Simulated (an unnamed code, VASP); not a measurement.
**Y (linear Y chain) in two plane-wave programs**

Wanted: the spread between two codes on one cell, functional and k mesh. The structure shown is the end of the unnamed-code relaxation below.

Program: the unnamed code. Level of theory: plane waves, with VASP 6.6.1 beside it; PBE, PBEsol and r2SCAN. Results are calculated unless marked as measured.

### Step 1. The starting structure

The cell holds 1 atom: 1 Y. Its edges and angles: a = 7.500 Å, b = 7.500 Å, c = 2.985 Å, α = 90.0°, β = 90.0°, γ = 90.0°. Vacuum lies along a and b. The structure's axis is c.

### Step 2. The unnamed code: relaxation, PBE

The unnamed code runs on its default PAW (the set named soft_2) files.

This run makes the geometry at which the two programs are then compared.

Input file input.yaml:

```yaml
crystal:
  lattice:
    - [7.5, 0.0, 0.0]
    - [0.0, 7.5, 0.0]
    - [0.0, 0.0, 3.534]
  atoms:
    - { symbol: "Y", position: [0.5, 0.5, 0.0] }
kpoints:
  mp_grid: { grid: [1, 1, 23] }
scf:
  occupations: { method: fermi_dirac, width: 0.05 }
hamiltonian:
  xc: pbe
relax:
  cell: { fix: [a, b, alpha, beta, gamma] }
  max_steps: 60
```

Command:

```console
> dft run input.yaml --threads 4 --pin off --max-ram 8192MiB --backend cpu --events-out ev --progress --plain --runs-dir out
```

Numbers of over 12 decimals in the logs are rounded to 6 here.

The program printed:

```text
Engine: dft, aarch64-unknown-linux-gnu
Pseudopotentials: kind: paw
Pseudopotential: Y, paw, valence charge 11, recommended cutoff 420 eV (normal), Y.paw
Functional definition: PBE
  parameter kappa = 0.804
  parameter beta = 0.066725
  exchange = pbe_x(kappa = kappa, mu = beta*pi^2/3)
  correlation = pbe_c(beta = beta)
Crystal: 1 atoms, lattice volume = 198.787 Å³
Basis set: ecut = 420 eV, 3891 PW (Γ), exchange–correlation on 108×108×48 points (8 copies of the dense FFT grid, shifted against one another)
Bands: 10, of which v1, the nominal top of the filled ones, is band 6 counted from 1 (5 counted from 0)
Symmetry: 16 space group operations
Space group: P4/mmm (ITA 123), of the structure as read, at distance tolerance 5.8e-5 Å
k-points: 12 of 23
Non-local potential: Y, projectors of the file, l = 0: 3, l = 1: 2, l = 2: 2, l = 3: 1
PAW form: soft (Blöchl's): semilocal exchange-correlation on the pseudo side does not see the compensation charge
PAW one-centre angular grid: Y, 590 points (default); XC on 64 Gauss nodes
Initial density: superposition of atomic densities (neutral atoms: chi_scale 0, normalization atom), corrected by the library's trained network
Initial wavefunctions: pseudopotential atomic-orbital guess
Functional: x = pbe(κ = 0.804, μ = 0.219515), c = pbe(β = 0.066725)
SCF iter   1: F=—  HF=-3845.643106 eV  |F-HF|=—  |Δ(HF+E_count)|=         —  Δρ=3.38e-3  dr2=4.53e-2  ethr=1.77e-3  ⟨swp⟩=4.1  Hψ=664  notcnv=0
preconditioner: auto → LDOS  [metal: Δε(μ)=0.070 eV  Ē_g=1.607 eV  σ=0.050 eV  W_gap=0.33  n_scr=12 (ndim 8)  ℏωp=4.6 eV  f_vac=0.483  D(μ)=5.55/eV (n_scr^D=38)  β→1.0]
SCF iter   2: F=—  HF=-3845.635615 eV  |F-HF|=—  |Δ(HF+E_count)|=   7.49e-3  Δρ=1.08e-3  dr2=5.41e-3  ethr=4.11e-4  ⟨swp⟩=2.4  Hψ=269  notcnv=0
SCF iter   3: F=—  HF=-3845.636922 eV  |F-HF|=—  |Δ(HF+E_count)|=   1.31e-3  Δρ=4.20e-4  dr2=8.94e-4  ethr=4.92e-5  ⟨swp⟩=2.2  Hψ=192  notcnv=0
SCF iter   4: F=—  HF=-3845.636994 eV  |F-HF|=—  |Δ(HF+E_count)|=   7.15e-5  Δρ=1.44e-4  dr2=8.05e-5  ethr=8.13e-6  ⟨swp⟩=2.5  Hψ=170  notcnv=0
SCF iter   5: F=—  HF=-3845.637027 eV  |F-HF|=—  |Δ(HF+E_count)|=   3.36e-5  Δρ=4.71e-5  dr2=8.77e-6  ethr=7.32e-7  ⟨swp⟩=2.2  Hψ=147  notcnv=0
SCF iter   6: F=—  HF=-3845.637038 eV  |F-HF|=—  |Δ(HF+E_count)|=   1.02e-5  Δρ=1.78e-5  dr2=3.84e-7  ethr=7.98e-8  ⟨swp⟩=2.3  Hψ=166  notcnv=0
SCF iter   7: F=-3845.637039 eV  HF=-3845.637039 eV  |F-HF|=4.09e-8  |Δ(HF+E_count)|=   1.07e-6  Δρ=5.68e-6  dr2=5.10e-8  ethr=9.09e-10  ⟨swp⟩=4.8  Hψ=380  notcnv=0
SCF 1 converged in 7 iterations: F = -3845.637039 eV  dr2 = 5.10e-8
  greatest PAW one-centre occupation: 0.994 electrons in one spin orbital (limit 2), on the Y atom at site 0 (counted from 0), in its partial waves of l = 0
relax step   1: F+E_penalty+E_count = -3845.63703873 eV  Δ(F+E_penalty+E_count) = +0.000e0 eV  max|allowed force component| = 0.000e0 eV/Å  Δτ_max = 0.0000 Å  P = -0.937 GPa  Ω = 198.787 Å³  fix = [a, b, alpha, beta, gamma]  reactions: a -0.464, b -0.464 GPa  (7 SCF iters, dr2 threshold 1.00e-7 eV, accepted)
[...]
relax step   4: F+E_penalty+E_count = -3845.85811887 eV  Δ(F+E_penalty+E_count) = -5.734e-2 eV  max|allowed force component| = 0.000e0 eV/Å  Δτ_max = 0.0000 Å  P = -0.583 GPa  Ω = 173.678 Å³  energy of the carried Pulay correction = +7.067e-5 eV  fix = [a, b, alpha, beta, gamma]  reactions: a -0.497, b -0.497 GPa  (6 SCF iters, dr2 threshold 1.00e-7 eV, accepted)
[...]
relax step   5: F+E_penalty+E_count = -3845.86536967 eV  Δ(F+E_penalty+E_count) = -7.251e-3 eV  max|allowed force component| = 0.000e0 eV/Å  Δτ_max = 0.0000 Å  P = -0.192 GPa  Ω = 163.987 Å³  energy of the carried Pulay correction = +1.009e-4 eV  fix = [a, b, alpha, beta, gamma]  reactions: a -0.547, b -0.547 GPa  (7 SCF iters, dr2 threshold 1.00e-7 eV, accepted)
[...]
relax step   6: F+E_penalty+E_count = -3845.87254375 eV  Δ(F+E_penalty+E_count) = -7.174e-3 eV  max|allowed force component| = 0.000e0 eV/Å  Δτ_max = 0.0000 Å  P = -0.343 GPa  Ω = 167.918 Å³  energy of the carried Pulay correction = +8.841e-5 eV  fix = [a, b, alpha, beta, gamma]  reactions: a -0.529, b -0.529 GPa  (6 SCF iters, dr2 threshold 1.00e-7 eV, accepted)
[...]
relax step   7: F+E_penalty+E_count = -3845.87246971 eV  Δ(F+E_penalty+E_count) = +7.404e-5 eV  max|allowed force component| = 0.000e0 eV/Å  Δτ_max = 0.0000 Å  P = -0.343 GPa  Ω = 167.918 Å³  fix = [a, b, alpha, beta, gamma]  reactions: a -0.529, b -0.529 GPa  stress off target by 2.79e-2 GPa on what of the cell is left free  SCF on the basis re-selected at this cell (its energy is not comparable with the rows above)  (5 SCF iters)
basis re-selected at this cell: Δ(F+E_penalty+E_count) = +7.404e-5 eV, ΔP = -0.000 GPa vs the last step (what re-selecting the basis moved, of the pressure what is left beyond the Pulay correction that the steps carried, after the strain that the cell walked since its last selection, with what the two solves' SCF thresholds leave and, on support functions, any second-order correction that the steps lacked; it is no measure of the basis error at this ecutwfc). The dense FFT grid was sized anew with the basis: this SCF ran on 54×54×20 points, the steps before it on 54×54×24, so part of this shift can come from that change (see relax.cell in the input reference). [rest of the remark cut]
SCF converged after 5 iterations
Free energy (F): -3845.872470 eV
Harris-Foulkes:  -3845.872470 eV  (|F-HF|=3.64e-12)
Internal energy: -3845.852851 eV  (E = F + TS)
E sigma→0 (E₀):  -3845.862660 eV
Entropy (-TS):   -0.019619 eV (-19.619 meV/atom)
Fermi energy:    -0.423092 eV
--- Per-component energies (eV) ---
  E_band       = -234.778248
  E_kinetic    = 304.283956
  E_local      = -1479.247728  (includes V_loc(G=0)·N_el)
  E_nonlocal   = 51.341257
  E_hartree    = 569.007170
  E_xc         = -170.747363
  E_vxc        = -195.615290  (∫ρ·V_xc dr)
  E_paw        = -2825.606277  (= ΣΔE_a)
  E_vpaw       = -53.554836  (= ΣTr[D̂ρ^β])
  E_aug_tail   = 0.000003  (compensation charges beyond the density's cutoff)
  E_ewald      = -294.883869
  E_smearing   = -0.019619  (= −TS)
  E_closure    = -0.000000  (closes the sum)
  Σ components = -3845.872470   (vs F -3845.872470, Δ=0.00e0)
--- Forces (eV/Å), atoms counted from 1 ---
  atom   1  Y      0.00000000    -0.00000000    -0.00000000
  max |Σ_I F_I| component: 2.52e-29 eV/Å
--- Stress (GPa, compression-positive) ---
       -0.529069       0.000000      -0.000000
        0.000000      -0.529069       0.000000
       -0.000000       0.000000       0.027894
  P = ⅓ Tr σ = -0.3434 GPa (-3.434 kbar)
--- Relaxed structure (6 steps of the walk, 6 accepted, 1 SCFs on fresh bases) ---
  F+E_penalty+E_count = -3845.87246971 eV   max|allowed force component| = 0.000e0 eV/Å   (the final SCF, on the basis selected at the relaxed cell)
  cell:  # Å, volume = 167.9175 Å³
    - [7.5, 0.0, 0.0]
    - [0.0, 7.5, 0.0]
    - [0.0, 0.0, 2.985200]
  atoms:
    - { symbol: Y, position: [0.5, 0.5, 0.0] }
```

Elapsed: 5.2 s, on 4 threads of Arm Neoverse N1, shared host.

### Step 3. VASP: single point, PBE

The same cell, functional, mesh and smearing now go to VASP, with its own data sets.

Lines of VASP's logs that name or quote its potential files are left out.

Input file INCAR:

```
SYSTEM = Y
PREC = Accurate
ENCUT = 500
EDIFF = 1E-06
NELM = 120
ISMEAR = -1
SIGMA = 0.05
LREAL = .FALSE.
ALGO = Normal
GGA = PE
NBANDS = 11
LASPH = .TRUE.
LORBIT = 11
LWAVE = .FALSE.
LCHARG = .FALSE.
ISIF = 2
GGA_COMPAT = .FALSE.
KPAR = 2
```

Input file POSCAR:

```
Y
1.0
    7.5000000000      0.0000000000      0.0000000000
    0.0000000000      7.5000000000      0.0000000000
    0.0000000000      0.0000000000      2.9852001657
Y
1
Direct
    0.5000000000      0.5000000000      0.0000000000
```

Input file KPOINTS:

```
Automatic mesh
0
Gamma
1 1 23
0 0 0
```

Potentials, in the order of the species: Y_sv (PBE family, release 64).

Command:

```console
> mpirun -np 2 vasp_std
```

The program printed:

```text
[banner, memory and clock lines left out]
running    2 mpi-ranks, on    1 nodes
 distrk:  each k-point on    1 cores,    2 groups
 distr:  one band on    1 cores,    1 groups

 POSCAR found type information on POSCAR Y
 POSCAR found :  1 types and       1 ions
 LDA part: xc-table for (Slater+PW92), standard interpolation
 POSCAR, INCAR and KPOINTS ok, starting setup
 FFT: planning ... GRIDC
 FFT: planning ... GRID_SOFT
 FFT: planning ... GRID
 WAVECAR not read
 entering main loop
       N       E                     dE             d eps       ncg     rms          rms(c)
DAV:   1     0.186522584208E+02    0.18652E+02   -0.50929E+03   360   0.677E+02
DAV:   2    -0.823732056712E+00   -0.19476E+02   -0.18248E+02   410   0.102E+02
DAV:   3    -0.364338987350E+01   -0.28197E+01   -0.24476E+01   381   0.229E+01
DAV:   4    -0.388784907670E+01   -0.24446E+00   -0.24319E+00   382   0.597E+00
DAV:   5    -0.389657183970E+01   -0.87228E-02   -0.87162E-02   380   0.914E-01    0.950E+00
DAV:   6    -0.369193959760E+01    0.20463E+00   -0.22931E-01   327   0.315E+00    0.544E+00
DAV:   7    -0.363401215415E+01    0.57927E-01   -0.25866E-01   294   0.373E+00    0.633E-01
DAV:   8    -0.363627719273E+01   -0.22650E-02   -0.77123E-03   356   0.623E-01    0.383E-01
DAV:   9    -0.363789541867E+01   -0.16182E-02   -0.23337E-03   282   0.373E-01    0.894E-02
DAV:  10    -0.363789823657E+01   -0.28179E-05   -0.85315E-05   342   0.548E-02    0.497E-02
DAV:  11    -0.363803008894E+01   -0.13185E-03   -0.19663E-04   323   0.489E-02    0.286E-02
DAV:  12    -0.363808878688E+01   -0.58698E-04   -0.66550E-05   368   0.351E-02    0.150E-02
DAV:  13    -0.363811761370E+01   -0.28827E-04   -0.15287E-05   359   0.176E-02    0.480E-03
DAV:  14    -0.363813747263E+01   -0.19859E-04   -0.25919E-05   341   0.144E-02    0.568E-03
DAV:  15    -0.363814206249E+01   -0.45899E-05   -0.56051E-06   372   0.697E-03    0.167E-03
DAV:  16    -0.363814331802E+01   -0.12555E-05   -0.24955E-06   344   0.489E-03    0.416E-04
DAV:  17    -0.363814337061E+01   -0.52585E-07   -0.71935E-08   192   0.968E-04
   1 F= -.36381434E+01 E0= -.36284133E+01  d E =-.194602E-01
```

From OUTCAR (step 3):

```text
ion  position               nearest neighbor table
   1  0.500  0.500  0.000-

  LATTYP: Found a simple tetragonal cell.
 ALAT       =     7.5000000000
 C/A-ratio  =     0.3980266888

 Subroutine GETGRP returns: Found 16 space group operations
 (whereof 16 operations were pure point group operations)

The static configuration has the point symmetry D_4h.

 Found     12 irreducible k-points:

   k-points           NKPTS =     12   k-points in BZ     NKDIM =     12   number of bands    NBANDS=     11

   dimension x,y,z NGX =    56 NGY =   56 NGZ =   24
   dimension x,y,z NGXF=   112 NGYF=  112 NGZF=   48

   ENCUT  =  500.0 eV  36.75 Ry    6.06 a.u.  13.67 13.67  5.44*2*pi/ulx,y,z

   NELECT =      11.0000    total number of electrons

 k-points in reciprocal lattice and weights: Automatic mesh
   0.00000000  0.00000000  0.00000000       0.043
   0.00000000  0.00000000  0.04347826       0.087
   0.00000000  0.00000000  0.08695652       0.087
   0.00000000  0.00000000  0.13043478       0.087
   0.00000000  0.00000000  0.17391304       0.087
   0.00000000  0.00000000  0.21739130       0.087
   0.00000000  0.00000000  0.26086957       0.087
   0.00000000  0.00000000  0.30434783       0.087
   0.00000000  0.00000000  0.34782609       0.087
   0.00000000  0.00000000  0.39130435       0.087
   0.00000000  0.00000000  0.43478261       0.087
   0.00000000  0.00000000  0.47826087       0.087

 average (electrostatic) potential at core
       1 -43.2424

 E-fermi :  -1.6603

 k-point     1 :       0.0000    0.0000    0.0000
  band No.  band energies     occupation
    ...
      2     -25.3624      2.00000
      3     -25.3624      2.00000
      4     -24.2117      2.00000
      5      -4.0607      2.00000
      6      -1.9129      1.98729
      7      -1.1773      0.00013
      8      -0.9365      0.00000
      9      -0.3379      0.00000
     10      -0.3379      0.00000
     11       1.4637      0.00000

 k-point     2 :       0.0000    0.0000    0.0435
  band No.  band energies     occupation
    ...
      2     -25.3593      2.00000
      3     -25.3593      2.00000
      4     -24.2397      2.00000
      5      -3.9960      2.00000
      6      -1.8593      1.96331
      7      -1.1544      0.00008
      8      -0.9157      0.00000
      9      -0.3517      0.00000
     10      -0.3517      0.00000
     11       1.4921      0.00000

 k-point     3 :       0.0000    0.0000    0.0870
  band No.  band energies     occupation
    ...
      2     -25.3502      2.00000
      3     -25.3502      2.00000
      4     -24.3207      2.00000
      5      -3.8091      2.00000
      6      -1.6959      1.34138
      7      -1.0862      0.00002
      8      -0.8538      0.00000
      9      -0.4007      0.00000
     10      -0.4007      0.00000
     11       1.5771      0.00000

  Total       -0.5536285     -0.5536285      0.0133614      0.0000000      0.0000000     -0.0000000
  in kB       -5.2824218     -5.2824218      0.1274875      0.0000000      0.0000000     -0.0000000
  external PRESSURE =      -3.4791187 kB  Pullay stress =       0.0000000 kB

  energy-cutoff  :      500.00
  volume of cell :      167.92
      direct lattice vectors                 reciprocal lattice vectors
     7.500000000  0.000000000  0.000000000     0.133333333  0.000000000  0.000000000
     0.000000000  7.500000000  0.000000000     0.000000000  0.133333333  0.000000000
     0.000000000  0.000000000  2.985200166     0.000000000  0.000000000  0.334985912

 POSITION                                       TOTAL-FORCE (eV/Angst)
 -----------------------------------------------------------------------------------
      3.75000      3.75000      0.00000         0.000000      0.000000      0.000000
 -----------------------------------------------------------------------------------
    total drift:                                0.000000      0.000000      0.000000

  FREE ENERGIE OF THE ION-ELECTRON SYSTEM (eV)
  ---------------------------------------------------
  free  energy   TOTEN  =        -3.6381433706 eV

  energy  without entropy=       -3.6186832090  energy(sigma->0) =       -3.62841329

 total charge
# of ion       s       p       d       f       tot
--------------------------------------------------
    1        2.310   5.982   1.095   0.005   9.392

[... 3 further parts left out ...]
```

### Step 4. Side by side

Known differences besides the potentials themselves: the cutoff is 420 eV in the unnamed code and 500 eV in VASP; the unnamed code's pressure holds a Pulay correction, VASP's none. Total energies have different zeros and are not compared.

The two programs side by side:

| quantity | unnamed code | VASP | difference |
| --- | --- | --- | --- |
| pressure (GPa) | -0.34 | -0.35 | 0.00 |

### Step 5. The unnamed code: relaxation, PBEsol

This run makes the geometry at which the two programs are then compared. The cell compared in this pair holds 164.13 Å³, against 167.92 Å³ for the pair before.

The structure compared here is the end of the unnamed-code relaxation.

input.yaml, the sections that differ from step 2:

```yaml
crystal:
  lattice:
    - [7.5, 0.0, 0.0]
    - [0.0, 7.5, 0.0]
    - [0.0, 0.0, 3.534]
  atoms:
    - { symbol: "Y", position: [0.5, 0.5, 0.0], spin: 1.0 }
magnetization:
  spin_polarized: true
hamiltonian:
  xc: pbesol
# kpoints, scf, relax: as in step 2
```

Command:

```console
> dft run input.yaml --threads 4 --pin off --max-ram 8192MiB --backend cpu --events-out ev --progress --plain --runs-dir out
```

The program printed:

```text
[...]
Crystal: 1 atoms, lattice volume = 198.787 Å³
Basis set: ecut = 420 eV, 3891 PW (Γ), exchange–correlation on 108×108×48 points (8 copies of the dense FFT grid, shifted against one another)
Bands: 10, of which v1, the nominal top of the filled ones, is band 6 counted from 1 (5 counted from 0)
Symmetry: 16 space group operations
[...]
-0.581143       0.000000       0.000000
        0.000000      -0.581143       0.000000
        0.000000       0.000000      -0.024685
  P = ⅓ Tr σ = -0.3957 GPa (-3.957 kbar)
--- Relaxed structure (6 steps of the walk, 6 accepted, 1 SCFs on fresh bases) ---
[...]
cell:  # Å, volume = 164.1265 Å³
    - [7.5, 0.0, 0.0]
    - [0.0, 7.5, 0.0]
    - [0.0, 0.0, 2.917804]
  atoms:
    - { symbol: Y, position: [0.5, 0.5, 0.0] }
[key lines of the parts left out:]
SCF converged after 6 iterations
Magnetization: 0.0000 μB (5.5000 up, 5.5000 down)
Free energy (F): -3792.071261 eV
Fermi energy:    -0.484707 eV
```

Run time: 15 s. Hardware: 4 threads of Arm Neoverse N1, shared host.

### Step 6. VASP: single point, PBEsol

The same cell, functional, mesh and smearing now go to VASP, with its own data sets.

Edit INCAR of step 3 so:

```diff
@@ -4,3 +4,3 @@
 EDIFF = 1E-06
-NELM = 120
+NELM = 200
 ISMEAR = -1
@@ -9,5 +9,8 @@
 ALGO = Normal
-GGA = PE
-NBANDS = 11
+GGA = PS
+NBANDS = 12
+ISPIN = 2
+MAGMOM = 0
 LASPH = .TRUE.
+LMAXMIX = 4
 LORBIT = 11
```

Edit POSCAR of step 3 so:

```diff
@@ -4,3 +4,3 @@
     0.0000000000      7.5000000000      0.0000000000
-    0.0000000000      0.0000000000      2.9852001657
+    0.0000000000      0.0000000000      2.9178036147
 Y
```

KPOINTS is that of step 3.

Command:

```console
> mpirun -np 2 vasp_std
```

The program printed:

```text
[banner, memory and clock lines left out]
running    2 mpi-ranks, on    1 nodes
[...]
|                                                                             |
|               ----> ADVICE to this user running VASP <----                  |
|                                                                             |
|     You enforced a specific xc type in the INCAR file but a different       |
|     [... a line on the potential file left out ...]
|     I HOPE YOU KNOW WHAT YOU ARE DOING!                                     |
|                                                                             |

 LDA part: xc-table for (Slater+PW92), standard interpolation
 POSCAR, INCAR and KPOINTS ok, starting setup
[...]
entering main loop
       N       E                     dE             d eps       ncg     rms          rms(c)
DAV:   1     0.204565924337E+02    0.20457E+02   -0.50437E+03   760   0.619E+02
DAV:   2    -0.109461212507E+01   -0.21551E+02   -0.19915E+02   876   0.106E+02
DAV:   3    -0.394472890932E+01   -0.28501E+01   -0.26202E+01   856   0.228E+01
DAV:   4    -0.414705728580E+01   -0.20233E+00   -0.19996E+00   856   0.521E+00
[...]
DAV:  16    -0.381879684767E+01   -0.60156E-05   -0.66535E-06   820   0.549E-03    0.212E-03
DAV:  17    -0.381879843812E+01   -0.15904E-05   -0.17933E-06   772   0.261E-03    0.122E-03
DAV:  18    -0.381879902490E+01   -0.58678E-06   -0.10060E-06   680   0.261E-03
   1 F= -.38187990E+01 E0= -.38089088E+01  d E =-.197805E-01  mag=    -0.0000
```

OUTCAR, selected parts (step 6):

```text
  Total       -0.5963002     -0.5963002     -0.0108954      0.0000000      0.0000000     -0.0000000
  in kB       -5.8209910     -5.8209910     -0.1063592      0.0000000      0.0000000     -0.0000000
  external PRESSURE =      -3.9161137 kB  Pullay stress =       0.0000000 kB

  FREE ENERGIE OF THE ION-ELECTRON SYSTEM (eV)
  ---------------------------------------------------
  free  energy   TOTEN  =        -3.8187990249 eV

  energy  without entropy=       -3.7990185081  energy(sigma->0) =       -3.80890877

 magnetization (x)
# of ion       s       p       d       f       tot
--------------------------------------------------
    1       -0.000  -0.000  -0.000  -0.000  -0.000

[... 1 part as in an earlier step ...]

[... 3 further parts left out ...]
[key lines of the parts left out:]
E-fermi :  -1.7576
```

This run allows spin, but its moments start at zero, where symmetry between the spins tends to hold them. Its electron count is odd, so without a moment it is a metal by construction.

(Part 1 of 2 ends here.)

[Lines on the potential files, build, host, timing and source positions are cut from VASP's logs without a mark.]

[Logs are printed without paths, hosts, clocks, repeated set-up lines and the standing remarks that a program may print on its own settings, such as how far it seeks lower states.]

[Hosts, paths, dates, database ids (printed as entryN), source tags and the programs' standing remarks are cut or masked in the printed files.]

[VASP runs that did not converge can be left out without a line of their own.]
